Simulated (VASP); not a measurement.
Level of theory: PBE GGA, VASP's PBE PAW potentials (set 64) (plane waves; VASP 6.6.1).

A VASP calculation is set up with these files.

POSCAR:
```
AlB2
1
    1.4730975076    -2.5514792733     0.0000000000
    1.4730975076     2.5514792733     0.0000000000
    0.0000000000     0.0000000000     3.2263728572
Al B
1 2
Direct
  1.0000000000   1.0000000000   1.0000000000
  0.3333330000   0.6666670000   0.5000000000
  0.6666670000   0.3333330000   0.5000000000
```

**INCAR**
```
ALGO=Normal
EDIFF=1E-7
ENCUT=600
GGA=PE
ISIF=2
ISMEAR=1
LASPH=.True.
LCHARG=.False.
LREAL=.False.
LWAVE=.False.
NELM=100
PREC=Accurate
SIGMA=0.1
SYSTEM=AlB2
```

KPOINTS:
```
Automatic mesh
0
Gamma
12 12 8
0 0 0
```

POTCAR, in this order: Al B (PBE.64 set). Program: vasp_std.

### Question
Estimate the energy per atom (σ→0), pressure, band gap (on the k-mesh).

### Answer

```json
{
 "energy per atom (σ→0)": "-5.742 eV/atom",
 "band gap (on the k-mesh)": "none (metal, semimetal or under 0.01 eV)",
 "pressure": "13.02 GPa"
}
```

### OSZICAR
```
...
DAV:   6    -0.174460838330E+02    0.14821E+01   -0.31862E+00  1720   0.109E+01    0.276E+00
DAV:   7    -0.172290942545E+02    0.21699E+00   -0.10967E+00  1960   0.632E+00    0.945E-01
DAV:   8    -0.172265823155E+02    0.25119E-02   -0.21114E-02  1720   0.150E+00    0.230E-01
DAV:   9    -0.172260505038E+02    0.53181E-03   -0.39723E-03  1848   0.386E-01    0.698E-02
DAV:  10    -0.172260315098E+02    0.18994E-04   -0.12292E-04  1912   0.948E-02    0.292E-02
DAV:  11    -0.172260319295E+02   -0.41969E-06   -0.61545E-06  2192   0.220E-02    0.618E-03
DAV:  12    -0.172260318794E+02    0.50031E-07   -0.57367E-08  1672   0.241E-03
   1 F= -.17226032E+02 E0= -.17226116E+02  d E =0.252697E-03
```

The compound is AlB2 in the AlB2 type structure. This cell was strained or had an atom moved on purpose. The electron count is odd and the run is not spin-polarised, which forces a metal.
